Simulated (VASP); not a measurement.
A convergence study with VASP on Zr (space group no. 194 when undisturbed): a few settings are varied, all else stays as given below, so the limit is that of these other settings. One atom is moved off its site, so that forces are finite.

```
Zr
1.0
    1.62308    -2.81125     0.00000
    1.62308     2.81125     0.00000
    0.00000     0.00000     5.17575
Zr
2
Cartesian
  1.62308   0.93708   1.34394
  1.62308  -0.93708   3.88181
```

Calculation: PBE GGA, VASP's PBE PAW potentials (set 64) (plane waves; VASP 6.6.1). The last row used: 300 eV cut-off, 21×21×11 Γ-centred mesh shifted by (0.5, 0.5, 0.5), Gaussian smearing of 0.10 eV, potentials Zr_sv. All rows use this shift, which breaks the threefold symmetry of the hexagonal cell; Γ-centred meshes without a shift keep it.

```csv
setting,E (eV/atom),pressure (GPa),largest force (eV/Å),irreducible k-points
2×2×1 mesh,-7.8719,3.98,0.252,2
2×2×2 mesh,?,?,?,3
3×3×2 mesh,-8.5280,-1.34,0.149,6
4×4×2 mesh,-8.5360,-1.11,0.142,10
4×4×3 mesh,-8.5235,-1.56,0.200,16
5×5×3 mesh,-8.5196,-1.80,0.304,24
6×6×3 mesh,-8.5241,-1.64,0.244,33
6×6×4 mesh,-8.5101,-1.37,0.148,42
7×7×4 mesh,-8.5102,-1.54,0.184,56
8×8×5 mesh,-8.5081,-1.45,0.204,92
9×9×5 mesh,?,-1.34,?,115
10×10×6 mesh,-8.5080,-1.46,0.193,165
11×11×6 mesh,-8.5097,-1.48,0.209,198
12×12×7 mesh,-8.5093,-1.41,0.189,276
14×14×8 mesh,-8.5086,-1.42,0.198,420
15×15×8 mesh,-8.5086,-1.43,0.193,480
17×17×9 mesh,-8.5085,-1.41,0.194,693
19×19×10 mesh,-8.5088,-1.42,0.196,950
21×21×11 mesh,-8.5088,-1.42,0.194,1276
```

Some entries are withheld; supply them.

- 2×2×2 mesh, E (eV/atom): -8.2634
- 2×2×2 mesh, pressure (GPa): 2.64
- 2×2×2 mesh, largest force (eV/Å): 0.126
- 9×9×5 mesh, E (eV/atom): -8.5069
- 9×9×5 mesh, largest force (eV/Å): 0.177

Left out are rungs that failed or repeat a setting and relaxations that didn't move; long series are thinned to 24 rows.

The structure is hcp Zr with one atom moved along c, which lowers the space group from no. 194 to no. 164. The hexagonal cell itself is undistorted and was not relaxed at this level.
